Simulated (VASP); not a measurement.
Method: LDA (Ceperley-Alder, Perdew-Zunger), VASP's LDA PAW potentials (set 64) (plane waves; VASP).

The input files of a VASP run:

**INCAR**
```
SYSTEM=Mg2Ge
PREC=Accurate; ENCUT=500; LREAL=.False.
LASPH=.True.
EDIFF=1E-6; NELM=100; ALGO=Normal
LMAXMIX=4
ISMEAR=1; SIGMA=0.1
IBRION=2; NSW=40; ISIF=3
EDIFFG=-0.02; PSTRESS=300
LWAVE=.False.; LCHARG=.False.
```

**POSCAR**
```
Mg2Ge
1.0
  0.0000000000   2.8491983984   2.8491983984
  2.8491983984   0.0000000000   2.8491983984
  2.8491983984   2.8491983984   0.0000000000
Mg Ge
2 1
Cart
  1.4245991992   1.4245991992   1.4245991992
  4.2737975976   4.2737975976   4.2737975976
  0.0000000000   0.0000000000   0.0000000000
```

**KPOINTS**
```
Automatic mesh
0
Gamma
9 9 9
0 0 0
```

POTCAR, in this order: Mg Ge_d (LDA.64 set). Program: vasp_std.

Task: Estimate the energy per atom (σ→0) and band gap (on the k-mesh).

Result: 
- energy per atom (σ→0) = -2.917 eV/atom
- band gap (on the k-mesh) = none (metal, semimetal or under 0.01 eV)

OSZICAR:
```
...
   2 F= -.10334074E+00 E0= -.10329793E+00  d E =0.641426E-05
       N       E                     dE             d eps       ncg     rms          rms(c)
DAV:   1    -0.875262984446E+01   -0.13289E-01   -0.49054E-03  1130   0.142E+00    0.112E-01
DAV:   2    -0.875233563162E+01    0.29421E-03   -0.47825E-04  1085   0.431E-01    0.541E-02
DAV:   3    -0.875225741474E+01    0.78217E-04   -0.86671E-05  1120   0.162E-01    0.170E-02
DAV:   4    -0.875224853664E+01    0.88781E-05   -0.76294E-06  1090   0.461E-02    0.625E-03
DAV:   5    -0.875224837800E+01    0.15864E-06   -0.15928E-07   505   0.459E-03
   3 F= -.10339681E+00 E0= -.10335323E+00  d E =-.496620E-04
```

The compound is Mg2Ge in the antifluorite structure. This run relaxes it under an external pressure of 30 GPa, starting from a cell already close to relaxed at that pressure. The F and E0 values in OSZICAR include the pressure–volume term (they are enthalpies per cell), while the energy per atom above leaves it out. Real Mg2Ge turns into denser phases well below this pressure, so the result is for a compressed antifluorite phase that isn't the stable one. Symmetry was kept, so distortions that lower it aren't found.
